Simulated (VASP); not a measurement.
Level of theory: PBEsol GGA, VASP's PBE PAW potentials (set 64) (plane waves; VASP).

Input for VASP

INCAR:
```
! general
SYSTEM =Cs
PREC   =Accurate
ENCUT  =500
LREAL  =.FALSE.
LASPH  =.TRUE.

! electronic loop
EDIFF  =1E-6
NELM   =100
ALGO   =Normal
LMAXMIX=4

! smearing
ISMEAR =1
SIGMA  =0.1

! functional
GGA    =PS

! ions
IBRION =2
NSW    =40
ISIF   =3
EDIFFG =-0.02
PSTRESS=200

! output
LWAVE  =.FALSE.
LCHARG =.FALSE.
```

KPOINTS:
```
Automatic mesh
0
Gamma
13 13 13
0 0 0
```

**POSCAR**
```
Cs
1
   -2.0160368352     2.0160368352     2.0160368352
    2.0160368352    -2.0160368352     2.0160368352
    2.0160368352     2.0160368352    -2.0160368352
Cs
1
Direct
  0.0000000000   0.0000000000   0.0000000000
```

POTCAR, in this order: Cs_sv (PBE.64 set). Program: vasp_std.

Output

File OSZICAR:
```
       N       E                     dE             d eps       ncg     rms          rms(c)
DAV:   1     0.418229461287E+02    0.41823E+02   -0.41931E+03  1344   0.909E+02
DAV:   2     0.138150289748E+01   -0.40441E+02   -0.40174E+02  1784   0.135E+02
DAV:   3     0.133174902193E+00   -0.12483E+01   -0.12387E+01  1592   0.290E+01
DAV:   4     0.129565540273E+00   -0.36094E-02   -0.36040E-02  2208   0.168E+00
DAV:   5     0.129561195474E+00   -0.43448E-05   -0.43446E-05  1656   0.289E-02    0.119E+00
DAV:   6     0.200461503168E+00    0.70900E-01   -0.90048E-02  1432   0.180E+00    0.560E-01
DAV:   7     0.222785845581E+00    0.22324E-01   -0.73605E-02  1560   0.164E+00    0.141E-01
DAV:   8     0.223119024222E+00    0.33318E-03   -0.36706E-04  1856   0.188E-01    0.182E-02
DAV:   9     0.223117687521E+00   -0.13367E-05   -0.36106E-06  1848   0.183E-02    0.780E-03
DAV:  10     0.223121957775E+00    0.42703E-05   -0.65194E-07  1440   0.944E-03    0.670E-04
DAV:  11     0.223121963112E+00    0.53371E-08   -0.24436E-08   904   0.143E-03
   1 F= 0.43145488E+01 E0= 0.43146216E+01  d E =0.431455E+01
       N       E                     dE             d eps       ncg     rms          rms(c)
DAV:   1    -0.383877847394E+01   -0.40619E+01   -0.12357E+02  1344   0.845E+01    0.991E+00
DAV:   2     0.112845335920E+00    0.39516E+01   -0.47067E+00  1416   0.141E+01    0.467E+00
DAV:   3     0.129435906446E+01    0.11815E+01   -0.40392E+00  1488   0.130E+01    0.117E+00
DAV:   4     0.129907993444E+01    0.47209E-02   -0.22053E-02  1552   0.143E+00    0.476E-01
DAV:   5     0.129877467010E+01   -0.30526E-03   -0.37769E-03  1528   0.474E-01    0.989E-02
DAV:   6     0.129890790750E+01    0.13324E-03   -0.12016E-04  1576   0.109E-01    0.219E-02
DAV:   7     0.129890930588E+01    0.13984E-05   -0.32913E-06  1760   0.167E-02    0.208E-03
DAV:   8     0.129890905497E+01   -0.25092E-06   -0.32397E-08   808   0.180E-03
   2 F= 0.42949324E+01 E0= 0.42952043E+01  d E =-.196164E-01
       N       E                     dE             d eps       ncg     rms          rms(c)
DAV:   1    -0.364913040868E+00   -0.16638E+01   -0.22519E+01  1344   0.306E+01    0.426E+00
DAV:   2     0.434429948380E+00    0.79934E+00   -0.10933E+00  1408   0.734E+00    0.194E+00
DAV:   3     0.661371918300E+00    0.22694E+00   -0.82882E-01  1464   0.587E+00    0.345E-01
DAV:   4     0.662324989988E+00    0.95307E-03   -0.20168E-03  1632   0.455E-01    0.226E-01
DAV:   5     0.662703243360E+00    0.37825E-03   -0.90419E-04  1488   0.228E-01    0.480E-02
DAV:   6     0.662696235656E+00   -0.70077E-05   -0.16336E-05  1728   0.355E-02    0.116E-02
DAV:   7     0.662694601953E+00   -0.16337E-05   -0.25271E-07   984   0.692E-03    0.999E-04
DAV:   8     0.662694795118E+00    0.19317E-06   -0.20464E-08   752   0.123E-03
   3 F= 0.41254169E+01 E0= 0.41258571E+01  d E =-.189132E+00
       N       E                     dE             d eps       ncg     rms          rms(c)
DAV:   1     0.673840373451E+00    0.11146E-01   -0.13530E-02  1344   0.786E-01    0.104E-01
DAV:   2     0.674313871418E+00    0.47350E-03   -0.63115E-04  1400   0.169E-01    0.476E-02
DAV:   3     0.674445964317E+00    0.13209E-03   -0.48383E-04  1472   0.141E-01    0.951E-03
DAV:   4     0.674445591900E+00   -0.37242E-06   -0.14603E-06  1432   0.120E-02
   4 F= 0.41252996E+01 E0= 0.41257685E+01  d E =-.189249E+00
```

File OUTCAR:
```
------------------------ aborting loop because EDIFF is reached ----------------------------------------
  FORCE on cell =-STRESS in cart. coord.  units (eV):
  Direction    XX          YY          ZZ          XY          YZ          ZX
  --------------------------------------------------------------------------------------
  Total        3.4424624      3.4424624      3.4424624      0.0000000      0.0000000      0.0000000
  in kB      199.5136518    199.5136518    199.5136518      0.0000000      0.0000000      0.0000000
  external PRESSURE =      -0.4863482 kB  Pullay stress =     200.0000000 kB
  volume of cell :       27.64
      direct lattice vectors                 reciprocal lattice vectors
    -1.904798584  1.904798584  1.904798584     0.000000000  0.262494945  0.262494945
     1.904798584 -1.904798584  1.904798584     0.262494945  0.000000000  0.262494945
     1.904798584  1.904798584 -1.904798584     0.262494945  0.262494945  0.000000000
 POSITION                                       TOTAL-FORCE (eV/Angst)
 -----------------------------------------------------------------------------------
      0.00000     -0.00000      0.00000         0.000000     -0.000000      0.000000
 -----------------------------------------------------------------------------------
    total drift:                                0.000000      0.000000      0.000000
  FREE ENERGIE OF THE ION-ELECTRON SYSTEM (eV)
  ---------------------------------------------------
  free  energy   TOTEN  =         0.6744455919 eV

  energy  without entropy=        0.6758523583  energy(sigma->0) =        0.67491451
  enthalpy is  TOTEN    =         4.1252995774 eV   P V=        3.4508539855

 reached required accuracy - stopping structural energy minimisation
```
(Selected blocks of OUTCAR.)

**CONTCAR**
```
Cs
   1.00000000000000
    -1.9047985844653279    1.9047985844653279    1.9047985844653279
     1.9047985844653279   -1.9047985844653279    1.9047985844653279
     1.9047985844653279    1.9047985844653279   -1.9047985844653279
  Cs
     1
Direct
     0.0000000000000000    0.0000000000000000    0.0000000000000000
```

Energy and stress use the plane-wave basis of the starting cell.

The crystal is Cs in the bcc structure. This run relaxes it under an external pressure of 20 GPa, where bcc is hypothetical: real caesium leaves this structure at much lower pressure. Symmetry was kept, so distortions that lower it aren't found.
